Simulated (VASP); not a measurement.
A convergence study with VASP on InN (wurtzite): one setting is varied, all else stays as given below, so the limit is that of these other settings.

```yaml
crystal:
  lattice:
    - [1.77000, -3.06573, 0.00000]
    - [1.77000, 3.06573, 0.00000]
    - [0.00000, 0.00000, 5.70000]
  atoms:
    - { symbol: In, position: [0.66667, 0.33333, 0.50000] }
    - { symbol: In, position: [0.33333, 0.66667, 0.00000] }
    - { symbol: N, position: [0.66667, 0.33333, 0.87900] }
    - { symbol: N, position: [0.33333, 0.66667, 0.37900] }
```

These are PBE GGA, VASP's PBE PAW potentials (set 64) (plane waves; VASP 6.6.1) values and carry that method's errors. The tightest run used: 700 eV cut-off, 16×16×10 Γ-centred mesh, tetrahedra with Blöchl corrections, potentials In_d N.

**Question.** The settings run are 3×3×2 mesh; 4×4×2 mesh; 5×5×3 mesh; 6×6×4 mesh; 7×7×4 mesh; 8×8×5 mesh; 9×9×6 mesh; 10×10×6 mesh; 11×11×7 mesh; 12×12×8 mesh; 13×13×8 mesh; 14×14×9 mesh; 15×15×9 mesh; 16×16×10 mesh. From which on does the stress (every component) stay within 0.2 GPa of the tightest run?

**Answer.** From 5×5×3 mesh on: it is off by 0.10 there and by no more than 0.2 in any finer run, while 4×4×2 mesh is off by 0.36.
| setting | E (eV/atom) | pressure (GPa) | largest force (eV/Å) | irreducible k-points | difference judged (GPa) |
|---|---|---|---|---|---|
| 3×3×2 mesh | -5.2791 | 6.01 | 0.031 | 6 | 1.11 |
| 4×4×2 mesh | -5.3277 | 5.53 | 0.006 | 8 | 0.36 |
| 5×5×3 mesh | -5.3391 | 5.32 | 0.027 | 10 | 0.10 |
| 6×6×4 mesh | -5.3430 | 5.27 | 0.032 | 21 | 0.05 |
| 7×7×4 mesh | -5.3440 | 5.26 | 0.033 | 24 | 0.04 |
| 8×8×5 mesh | -5.3445 | 5.24 | 0.034 | 30 | 0.03 |
| 9×9×6 mesh | -5.3447 | 5.23 | 0.035 | 48 | 0.02 |
| 10×10×6 mesh | -5.3448 | 5.23 | 0.035 | 56 | 0.01 |
| 11×11×7 mesh | -5.3448 | 5.23 | 0.035 | 64 | 0.01 |
| 12×12×8 mesh | -5.3449 | 5.23 | 0.036 | 95 | 0.00 |
| 13×13×8 mesh | -5.3449 | 5.23 | 0.036 | 105 | 0.00 |
| 14×14×9 mesh | -5.3449 | 5.22 | 0.036 | 120 | 0.00 |
| 15×15×9 mesh | -5.3449 | 5.22 | 0.036 | 135 | 0.00 |
| 16×16×10 mesh | -5.3449 | 5.22 | 0.036 | 180 | 0.00 |

Left out are rungs that failed or repeat a setting and relaxations that didn't move; long series are thinned to 24 rows.

The compound is InN in the wurtzite structure. The cell was not relaxed at this level.
